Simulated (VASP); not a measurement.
VASP runs on MnAs (NiAs type) share one base input (PBE GGA, plane waves, VASP's PBE PAW potentials (set 64)) and change the settings named in each case.

INCAR:
```
! general
SYSTEM =MnAs
PREC   =Accurate
ENCUT  =550
LREAL  =F
LASPH  =T

! electronic loop
EDIFF  =1E-7
NELM   =100
ALGO   =Normal
LMAXMIX=4

! smearing
ISMEAR =1
SIGMA  =0.1

! functional
GGA    =PE

! spin
ISPIN  =2
MAGMOM =2*3.6 2*0.0

! ions
ISIF   =2

! output
LWAVE  =F
LCHARG =F
LORBIT =10
```

POSCAR:
```
MnAs
1
    1.8600000000    -3.2216140000     0.0000000000
    1.8600000000     3.2216140000     0.0000000000
    0.0000000000     0.0000000000     5.7000000000
Mn As
2 2
Direct
  0.0000000000   0.0000000000   0.5000000000
  0.0000000000   0.0000000000   0.0000000000
  0.3333330000   0.6666670000   0.2500000000
  0.6666670000   0.3333330000   0.7500000000
```

**KPOINTS**
```
Automatic mesh
0
G
  8 8 4
```

POTCAR, in this order: Mn_pv As (PBE.64 set). Program: vasp_std.

```json
[
 {"change": "base run", "E (eV/atom)": "-7.0526", "P (GPa)": "-3.54", "moment (μB)": "6.33", "−TS (eV)": "-0.0015", "electronic steps": "17"},
 {"change": "NBANDS = 19, NEDOS = 601", "E (eV/atom)": "(withheld)", "P (GPa)": "(withheld)", "moment (μB)": "(withheld)", "−TS (eV)": "(withheld)", "electronic steps": "(withheld)"},
 {"change": "NBANDS = 20, NEDOS = 601", "E (eV/atom)": "(withheld)", "P (GPa)": "(withheld)", "moment (μB)": "(withheld)", "−TS (eV)": "(withheld)", "electronic steps": "(withheld)"},
 {"change": "NBANDS = 22, NEDOS = 601", "E (eV/atom)": "-7.0526", "P (GPa)": "-3.53", "moment (μB)": "6.33", "−TS (eV)": "-0.0016", "electronic steps": "17"},
 {"change": "NBANDS = 26, NEDOS = 601", "E (eV/atom)": "-7.0526", "P (GPa)": "-3.54", "moment (μB)": "6.33", "−TS (eV)": "-0.0015", "electronic steps": "17"},
 {"change": "NBANDS = 34, NEDOS = 601", "E (eV/atom)": "-7.0526", "P (GPa)": "-3.53", "moment (μB)": "6.33", "−TS (eV)": "-0.0015", "electronic steps": "17"},
 {"change": "NBANDS = 50, NEDOS = 601", "E (eV/atom)": "-7.0526", "P (GPa)": "-3.53", "moment (μB)": "6.33", "−TS (eV)": "-0.0015", "electronic steps": "17"},
 {"change": "NBANDS = 82, NEDOS = 601", "E (eV/atom)": "-7.0526", "P (GPa)": "-3.53", "moment (μB)": "6.33", "−TS (eV)": "-0.0015", "electronic steps": "16"},
 {"change": "NBANDS = 146, NEDOS = 601", "E (eV/atom)": "-7.0526", "P (GPa)": "-3.53", "moment (μB)": "6.33", "−TS (eV)": "-0.0015", "electronic steps": "16"}
]
```

### Question
Some entries are withheld; supply them.

### Answer

- NBANDS = 20, NEDOS = 601, E (eV/atom): -6.8667
- NBANDS = 20, NEDOS = 601, P (GPa): -13.34
- NBANDS = 20, NEDOS = 601, moment (μB): 3.88
- NBANDS = 20, NEDOS = 601, −TS (eV): -0.0007
- NBANDS = 20, NEDOS = 601, electronic steps: 17
- NBANDS = 19, NEDOS = 601, E (eV/atom): -6.6975
- NBANDS = 19, NEDOS = 601, P (GPa): -17.41
- NBANDS = 19, NEDOS = 601, moment (μB): 1.81
- NBANDS = 19, NEDOS = 601, −TS (eV): -0.0012
- NBANDS = 19, NEDOS = 601, electronic steps: 52

With 19 or 20 bands there are too few states for the majority-spin electrons, which caps the moment and spoils the energy and pressure. These two rows are artefacts of the band count, not other magnetic states of MnAs. From 22 bands on, the results agree with the base run.

The moments were started parallel, and other spin orders were not tried in this run.

The compound is MnAs in the NiAs type structure. The cell was not relaxed at this level.
